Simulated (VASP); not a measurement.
# LiAgBrF (R3m) in VASP: single point with LDA

Aim: the single point of LiAgBrF with LDA.

All numbers are computed with VASP 6.6.1; they aren't measurements. Logs are shortened: lines on timing, memory, paths and dates and some standing lists are left out, and cuts for length are marked.

## (1) The cell of the first run

The structure is trigonal, space group R3m (No. 160). Conventional cell: a = 3.545 Å, b = 3.545 Å, c = 21.133 Å, α = 90.00°, β = 90.00°, γ = 120.00°. Li (site symmetry 3m) has 3 F at 2.22 Å and 3 Br at 2.64 Å within 2.9 Å. Within 2.8 Å of Ag (site symmetry 3m) lie 1 F at 2.10 Å and 1 Br at 2.42 Å. Within 3.2 Å of Br (site symmetry 3m) lie 1 Ag at 2.42 Å and 3 Li at 2.64 Å. F (site symmetry 3m) has 1 Ag at 2.10 Å and 3 Li at 2.22 Å within 2.8 Å.

## (2) Single point, LDA

The input, INCAR:

```
SYSTEM = LiAgBrF
  ALGO = Normal
  EDIFF = 1E-6
  ENCUT = 520
  ISIF = 2
  ISMEAR = 0
  LASPH = .True.
  LCHARG = .False.
  LREAL = .False.
  LWAVE = .False.
  NBANDS = 22
  NELM = 100
  PREC = Accurate
  SIGMA = 0.01
```

The input, KPOINTS:

```
k-points
0
Gamma
  8 8 8
  0 0 0
```

The input, POSCAR:

```
LiAgBrF
1.0
    3.5450595390      0.0000000000      0.0000000000
    1.7725297690      3.0701116190      0.0000000000
    1.7725297690     -1.0233705400      7.0442408580
Li Ag Br F
1 1 1 1
Direct
    0.0327558216      0.4836220892      0.4508662676
    0.9787942226      0.0106028887      0.0318086661
    0.2079667938      0.8960166031      0.6880498093
    0.7804831618      0.1097584191      0.3292752573
```

Potentials or basis: VASP PAW LDA potentials, release 64 (Li_sv, Ag, Br, F).

On the command line:

```console
> cat potpaw_LDA.64/Li_sv/POTCAR potpaw_LDA.64/Ag/POTCAR potpaw_LDA.64/Br/POTCAR potpaw_LDA.64/F/POTCAR > POTCAR
> mpirun -np 1 vasp_std > vasp.out
```

OUTCAR:

```text
SYSTEM = LiAgBrF
   EDIFF = 1E-6
   ENCUT = 520
   ISIF = 2
   ISMEAR = 0
   LASPH = .True.
   LREAL = .False.
   NELM = 100
   PREC = Accurate

 ion  position               nearest neighbor table
   1  0.033  0.484  0.451-   4 2.22   4 2.22   4 2.22   3 2.64   3 2.64   3 2.64
   2  0.979  0.011  0.032-   4 2.10   3 2.42
   3  0.208  0.896  0.688-   2 2.42   1 2.64   1 2.64   1 2.64
   4  0.780  0.110  0.329-   2 2.10   1 2.22   1 2.22   1 2.22

  LATTYP: Found a trigonal (rhomboedric) cell.
 ALAT       =     7.3355625762
 COS(alpha) =     0.8832249078

  Lattice vectors:

 A1 = (  -0.0000000010,   2.0467410790,   7.0442408580)
 A2 = (  -1.7725297700,  -1.0233705400,   7.0442408580)
 A3 = (   1.7725297690,  -1.0233705400,   7.0442408580)

Analysis of symmetry for initial positions (statically):
=====================================================================
 Subroutine PRICEL returns:
 Original cell was already a primitive cell.

 Routine SETGRP: Setting up the symmetry group for a
 trigonal (rhombohedral) supercell.

 Subroutine GETGRP returns: Found  6 space group operations
 (whereof  6 operations were pure point group operations)
 out of a pool of 12 trial point group operations.

The static configuration has the point symmetry C_3v.

Analysis of symmetry for dynamics (positions and initial velocities):
=====================================================================
 Subroutine PRICEL returns:
 Original cell was already a primitive cell.

 Routine SETGRP: Setting up the symmetry group for a
 trigonal (rhombohedral) supercell.

 Subroutine GETGRP returns: Found  6 space group operations
 (whereof  6 operations were pure point group operations)
 out of a pool of 12 trial point group operations.

The dynamic configuration has the point symmetry C_3v.

 Subroutine INISYM returns: Found  6 space group operations
 (whereof  6 operations are pure point group operations),
 and found     1 'primitive' translations

----------------------------------------------------------------------------------------

                                     Primitive cell

  volume of cell :      76.6676

  direct lattice vectors                    reciprocal lattice vectors
     3.545059539  0.000000000  0.000000000     0.282082709 -0.162860528 -0.094639959
     1.772529769  3.070111619  0.000000000     0.000000000  0.325721056  0.047319980
     1.772529769 -1.023370540  7.044240858     0.000000000  0.000000000  0.141959939

  length of vectors
[... 83 lines left out ...]
   LASPH  =      T    aspherical Exc in radial PAW
   ENCUT  =  520.0 eV  38.22 Ry    6.18 a.u.   6.59  6.59 13.64*2*pi/ulx,y,z
   NELM   =    100;   NELMIN=  2; NELMDL= -5     # of ELM steps
   EDIFF  = 0.1E-05   stopping-criterion for ELM
   LREAL  =      F    real-space projection
   EDIFFG = 0.1E-04   stopping-criterion for IOM
   NSW    =      0    number of steps for IOM
   IBRION =     -1    ionic relax: 0-MD 1-quasi-New 2-CG
   NFREE  =      0    steps in history (QN), initial steepest desc. (CG)
   ISIF   =      2    stress and relaxation
   ISYM   =      2    0-nonsym 1-usesym 2-fastsym
   POTIM  = 0.5000    time-step for ionic-motion
   TEBEG  =    0.0;   TEEND  =   0.0 temperature during run
   PSTRESS=    0.0 pullay stress
   NELECT =      28.0000    total number of electrons
   NUPDOWN=      -1.0000    fix difference up-down
   EMIN   =  10.00;   EMAX   =-10.00  energy-range for DOS
   EFERMI =   0.00;   METHOD = LEGACY
   ISMEAR =     0;   SIGMA  =   0.01  broadening in eV -4-tet -1-fermi 0-gaus
   EFERMI_NEDOS =   21; number of points for ismear=-14 and -15
   IALGO  =     38    algorithm
   IMIX   =      4    mixing-type and parameters
     AMIX     =   0.40;   BMIX     =  1.00
     AMIX_MAG =   1.60;   BMIX_MAG =  1.00
  volume/ion in A,a.u.               =      19.17       129.34
  Fermi-wavevector in a.u.,A,eV,Ry     =   1.170191  2.211341 18.631107  1.369348
  Thomas-Fermi vector in A             =   2.306653
   LORBIT       =      0    0 simple, 1 ext, 2 COOP (PROOUT), +10 PAW based schemes
   GGA     = CA    functional components
   LHFCALC =     F    Hartree Fock is set to
   AEXX    =    0.0000 exact exchange contribution
   IVDW    =     0    specifies the selected vdW correction
   LEPSILON=     F    determine dielectric tensor
   LRPA    =     F    only Hartree local field effects (RPA)
 non-spin polarized calculation
 Gauss-broadening in eV      SIGMA  =   0.01
  energy-cutoff  :      520.00
  volume of cell :       76.67
 maximum number of plane-waves:      2090
 NGX is ok and might be reduce to    28
   NGX = 13   NGY = 13   NGZ = 27

 number of electron      28.0000006 magnetization

 Free energy of the ion-electron system (eV)
  ---------------------------------------------------
  ext. energy  EPLUGINS =         0.00000000
  ---------------------------------------------------
  free energy    TOTEN  =       -15.27047966 eV

  energy without entropy =      -15.27047966  energy(sigma->0) =      -15.27047966

 E-fermi :   2.0120     XC(G=0):  -9.4291

 val. band max:        1.8338539133   @ k =   0.0000   0.0000   0.5000
 cond. band min:       2.5023480537   @ k =   0.0000   0.0000   0.0000
 fundamental gap:      0.6684941404
 Fermi energy:         2.0120070898

 k-point     1 :       0.0000    0.0000    0.0000
  band No.  band energies     occupation
      1     -42.1993      2.00000
      2     -20.6674      2.00000
      3     -12.7485      2.00000
      4      -4.4520      2.00000
      5      -2.5837      2.00000
      6      -2.5837      2.00000
[... 589 lines left out ...]
     21      11.5153      0.00000
     22      13.0742      0.00000

 [... further k-points ...]
[... 5 lines left out ...]
  --------------------------------------------------------------------------------------
  -------------------------------------------------------------------------------------
  Total       -1.2352177     -1.2352177     -2.7900493      0.0000000      0.0000000      0.0000000
  in kB      -25.8132196    -25.8132196    -58.3056387      0.0000000      0.0000000      0.0000000
  external PRESSURE =     -36.6440260 kB  Pullay stress =       0.0000000 kB

 VOLUME and BASIS-vectors are now :
 -----------------------------------------------------------------------------
  energy-cutoff  :      520.00
  volume of cell :       76.67
      direct lattice vectors                 reciprocal lattice vectors
     3.545059539  0.000000000  0.000000000     0.282082709 -0.162860528 -0.094639959
     1.772529769  3.070111619  0.000000000     0.000000000  0.325721056  0.047319980
     1.772529769 -1.023370540  7.044240858     0.000000000  0.000000000  0.141959939

 POSITION                                       TOTAL-FORCE (eV/Angst)
 -----------------------------------------------------------------------------------
      1.77253      1.02337      3.17601         0.000000      0.000000     -0.041830
      3.54506     -0.00000      0.22407         0.000000      0.000000     -0.024026
      3.54506      2.04674      4.84679        -0.000000     -0.000000      0.267822
      3.54506     -0.00000      2.31949         0.000000      0.000000     -0.201965
 -----------------------------------------------------------------------------------
    total drift:                               -0.000014      0.000007     -0.000307

  FREE ENERGIE OF THE ION-ELECTRON SYSTEM (eV)
  ---------------------------------------------------
  free  energy   TOTEN  =       -15.2704796568 eV

  energy  without entropy=      -15.2704796568  energy(sigma->0) =      -15.27047966
```

OSZICAR:

```text
N       E                     dE             d eps       ncg     rms          rms(c)
DAV:   1     0.181062278351E+03    0.18106E+03   -0.13424E+04  2868   0.120E+03
DAV:   2    -0.308283017577E+01   -0.18415E+03   -0.17538E+03  3358   0.279E+02
DAV:   3    -0.166638927505E+02   -0.13581E+02   -0.13501E+02  4626   0.694E+01
DAV:   4    -0.169100644153E+02   -0.24617E+00   -0.24546E+00  3632   0.826E+00
DAV:   5    -0.169147374639E+02   -0.46730E-02   -0.46726E-02  3736   0.939E-01    0.800E+00
DAV:   6    -0.154287124729E+02    0.14860E+01   -0.43450E+00  3354   0.201E+01    0.562E+00
DAV:   7    -0.153321531618E+02    0.96559E-01   -0.48333E-01  3418   0.463E+00    0.342E+00
DAV:   8    -0.152715912008E+02    0.60562E-01   -0.16035E-01  3504   0.333E+00    0.406E-01
DAV:   9    -0.152707285842E+02    0.86262E-03   -0.20341E-02  3214   0.119E+00    0.206E-01
DAV:  10    -0.152705726020E+02    0.15598E-03   -0.16740E-03  3500   0.268E-01    0.130E-01
DAV:  11    -0.152704896513E+02    0.82951E-04   -0.71764E-04  3432   0.205E-01    0.531E-02
DAV:  12    -0.152704825606E+02    0.70908E-05   -0.11970E-04  3404   0.930E-02    0.206E-02
DAV:  13    -0.152704798412E+02    0.27193E-05   -0.11958E-05  3582   0.341E-02    0.543E-03
DAV:  14    -0.152704796568E+02    0.18444E-06   -0.47524E-06  3586   0.177E-02
   1 F= -.15270480E+02 E0= -.15270480E+02  d E =-.319355-142
```

Wall time 1.9 min (1 thread of Intel Xeon Platinum 8259CL at 2.50GHz (Skylake/Cascade Lake), shared host); peak memory 0.25 GiB.

What came out:

```
Free energy            : -15.2705 eV
Largest force          : 0.268 eV/Å
Band gap on the k mesh : 0.67 eV, indirect (least direct gap 0.69 eV)
```

Forces in eV/Å, atoms in the order of the input:
```
Li   0.000  0.000 -0.042
Ag   0.000  0.000 -0.024
Br   0.000  0.000  0.268
F    0.000  0.000 -0.202
```

Caveat: the cutoff is under 1.25 times the usual one of these potentials, so pressure, stress and relaxed cells hold a basis-set (Pulay) error.
